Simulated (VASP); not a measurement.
**VASP 6.6.1 run: LaAs**

INCAR

```
SIGMA = 0.02
LWAVE = .FALSE.
ISIF = 2
ISMEAR = -1
LREAL = .TRUE.
IBRION = -1
GGA = PE
PREC = Accurate
NSW = 0
NELM = 65
NBANDS = 15
LASPH = .TRUE.
LCHARG = .FALSE.
EDIFF = 1E-7
ENCUT = 520
```

KPOINTS

```
KPOINTS created by Atomic Simulation Environment
0
Gamma
6 6 6
0 0 0
```

POSCAR

```
La As
 1.0000000000000000
     0.0000000000000000    3.5113158623000000    3.4001315603000002
     3.5113158623000000    0.0000000000000000    3.4001315603000002
     3.5113158623000000    3.5113158623000000    0.0000000000000000
 La  As
   1   1
Cartesian
  0.0000000000000000  0.0000000000000000  0.0000000000000000
  1.7556579311500005  1.7556579311500005  1.7000657801500001
```

The recommended PBE PAW datasets give the neutral cell 16 valence electrons.

Command

```
mpirun -np 1 vasp_std
```

Problem. Predict the outcome of this run.

Solution. It converged. Results: gap between bands v and c on the k mesh 1.43 eV; least direct gap on the k mesh 1.43 eV; pressure -2.6 GPa. Band v is the last that the valence electrons fill when counted band by band, and c is the next.

OSZICAR

```
N       E                     dE             d eps       ncg     rms          rms(c)
DAV:   1     0.144647396753E+03    0.14465E+03   -0.54848E+03   900   0.119E+03
DAV:   2     0.504436231221E+01   -0.13960E+03   -0.12743E+03  1214   0.176E+02
DAV:   3    -0.116196001230E+02   -0.16664E+02   -0.16379E+02  1273   0.109E+02
DAV:   4    -0.123501029599E+02   -0.73050E+00   -0.72864E+00  1718   0.179E+01
DAV:   5    -0.123793709711E+02   -0.29268E-01   -0.29255E-01  1200   0.333E+00    0.378E+00
DAV:   6    -0.117260106538E+02    0.65336E+00   -0.21489E+00  1539   0.576E+00    0.209E+00
DAV:   7    -0.116768685703E+02    0.49142E-01   -0.30135E-01  1591   0.282E+00    0.102E+00
DAV:   8    -0.116895689644E+02   -0.12700E-01   -0.63838E-02  1616   0.229E+00    0.337E-01
DAV:   9    -0.116921005485E+02   -0.25316E-02   -0.22540E-02  1784   0.144E+00    0.158E-01
DAV:  10    -0.116914911985E+02    0.60935E-03   -0.34997E-03  1428   0.379E-01    0.812E-02
DAV:  11    -0.116916983500E+02   -0.20715E-03   -0.74162E-04  1529   0.179E-01    0.122E-02
DAV:  12    -0.116917107156E+02   -0.12366E-04   -0.64528E-05  1390   0.608E-02    0.567E-03
DAV:  13    -0.116917157372E+02   -0.50216E-05   -0.10525E-05  1209   0.161E-02    0.209E-03
DAV:  14    -0.116917160040E+02   -0.26679E-06   -0.94382E-07  1555   0.687E-03    0.579E-04
DAV:  15    -0.116917160551E+02   -0.51066E-07   -0.15447E-07  1108   0.219E-03
   1 F= -.11691716E+02 E0= -.11691716E+02  d E =-.205611E-12
```

Standard output (part)

```
POSCAR found type information on POSCAR LaAs
 POSCAR found :  2 types and       2 ions
|     You have a (more or less) 'small supercell' and for smaller cells       |
|     it is recommended to use the reciprocal-space projection scheme!        |
|     The real-space optimization is not efficient for small cells and it     |
|     is also less accurate ...                                               |
|     Therefore, set LREAL=.FALSE. in the INCAR file.                         |
|     The real-space projection scheme for the treatment of the non-local     |
|     real-space optimization of all non-local projectors! BE WARNED that     |
|     a calculation using the real-space projection scheme together with      |
|     non-local projectors which were not real-space optimized (according     |
|     to the plane-wave cutoff used in this calculation) might give more      |
|     or less inaccurate results. I hope you know what you are doing.         |
 LDA part: xc-table for (Slater+PW92), standard interpolation
 POSCAR, INCAR and KPOINTS ok, starting setup
 WAVECAR not read
 entering main loop
```

On sound settings PBE gives a gap of 1.43 eV on its mesh and a pressure of -2.3 GPa for the intended cell.

Cost: the VASP run behind this (2 atoms in its input) needed 90 s of wall time on one MPI rank of Intel Xeon Platinum 8488C. The host was shared, so the time is rough.
